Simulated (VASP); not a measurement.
Calculation: PBEsol GGA, VASP's PBE PAW potentials (set 64) (plane waves; VASP).

VASP input:

**POSCAR**
```
PbI2
1
    4.5384338235    -0.0000000000     0.0000000000
   -2.2692169117     3.9303991410     0.0000000000
    0.0000000000     0.0000000000     7.0375236305
Pb I
1 2
Direct
  0.0000000000   0.0000000000   0.0000000000
  0.3333330000   0.6666670000   0.2680000000
  0.6666670000   0.3333330000   0.7320000000
```

KPOINTS:
```
Automatic mesh
0
Gamma
8 8 4
0 0 0
```

### INCAR
```
SYSTEM = PbI2
PREC = Normal
ENCUT = 400
EDIFF = 1E-5
NELM = 100
ALGO = Fast
LREAL = .FALSE.
LASPH = .TRUE.
ISMEAR = 0
SIGMA = 0.05
GGA = PS
LMAXMIX = 4
LWAVE = .FALSE.
LCHARG = .FALSE.
NELMIN = 4
IBRION = 2
ISIF = 2
NSW = 20
EDIFFG = -0.03
```

POTCAR, in this order: Pb_d I (PBE.64 set). Program: vasp_std.

Without a dispersion term in the relaxation, distances and binding between the weakly bound layers, chains or molecules are unreliable, and so is what depends on them.

Estimate the energy per atom (σ→0).

```
Quantity                        Value
---------------------  --------------
energy per atom (σ→0)  -3.113 eV/atom
```

**OSZICAR**
```
...
   2 F= -.93365581E+01 E0= -.93365581E+01  d E =-.656674E-03
       N       E                     dE             d eps       ncg     rms          rms(c)
DAV:   1    -0.933690160833E+01   -0.34291E-03   -0.25148E-01  1280   0.204E+00    0.181E-01
RMM:   2    -0.933771288178E+01   -0.81127E-03   -0.91628E-03  1252   0.546E-01    0.250E-02
RMM:   3    -0.933778878047E+01   -0.75899E-04   -0.11081E-03  1325   0.263E-01    0.468E-02
RMM:   4    -0.933778757368E+01    0.12068E-05   -0.16245E-04  1232   0.112E-01    0.164E-02
RMM:   5    -0.933778989876E+01   -0.23251E-05   -0.29453E-05   891   0.505E-02
   3 F= -.93377899E+01 E0= -.93377899E+01  d E =-.188844E-02
```

The compound is PbI2 in the 1T layered structure. This run relaxes the ions in a fixed cell. Symmetry was kept, so distortions that lower it aren't found.
